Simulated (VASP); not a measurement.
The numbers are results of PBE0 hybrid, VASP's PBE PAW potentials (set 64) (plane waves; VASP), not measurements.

The input files of a VASP run:

**KPOINTS**
```
Automatic mesh
0
Gamma
9 9 9
0 0 0
```

File POSCAR:
```
MgS
1
    0.0000000000     2.5486660000     2.5486660000
    2.5486660000     0.0000000000     2.5486660000
    2.5486660000     2.5486660000     0.0000000000
Mg S
1 1
Direct
  0.0000000000   0.0000000000   0.0000000000
  0.5000000000   0.5000000000   0.5000000000
```

INCAR:
```
SYSTEM = MgS
PREC = Accurate
ENCUT = 300
EDIFF = 1E-6
NELM = 100
ALGO = Normal
LREAL = .FALSE.
LASPH = .TRUE.
ISMEAR = 0
SIGMA = 0.01
GGA = PE
AEXX = 0.25
HFRCUT = -1
LHFCALC = .TRUE.
PRECFOCK = Fast
ISYM = 3
LWAVE = .FALSE.
LCHARG = .FALSE.
ISIF = 2
```

POTCAR, in this order: Mg S (PBE.64 set). Program: vasp_std.

### Question
Predict the energy per atom (σ→0), pressure.

### Answer

```json
{
  "energy per atom (σ→0)": "-5.208 eV/atom",
  "pressure": "4.58 GPa"
}
```

OSZICAR:
```
...
DAV:  11    -0.104158274413E+02    0.38544E-03   -0.28093E-04   744   0.141E-01    0.338E-01
DAV:  12    -0.104156958809E+02    0.13156E-03   -0.74025E-05   768   0.795E-02    0.158E-01
DAV:  13    -0.104156474119E+02    0.48469E-04   -0.25202E-05   744   0.475E-02    0.757E-02
DAV:  14    -0.104156299445E+02    0.17467E-04   -0.10727E-05   760   0.301E-02    0.374E-02
DAV:  15    -0.104156237885E+02    0.61560E-05   -0.43392E-06   776   0.189E-02    0.204E-02
DAV:  16    -0.104156216111E+02    0.21774E-05   -0.16505E-06   664   0.118E-02    0.132E-02
DAV:  17    -0.104156208266E+02    0.78450E-06   -0.60952E-07   408   0.742E-03
   1 F= -.10415621E+02 E0= -.10415621E+02  d E =-.609112E-32
```

The structure is rock-salt MgS from a computed database's entry, with its cell scaled to a = 5.097 Å; this is compressed, hence the positive pressure, which also holds some Pulay stress from the 300 eV cutoff. How it stands against other phases isn't given here. The cell was not relaxed at this level. The run is one of a series of settings (KPOINTS 9×9×9 Γ-centred mesh against the base run), some of them coarse on purpose.
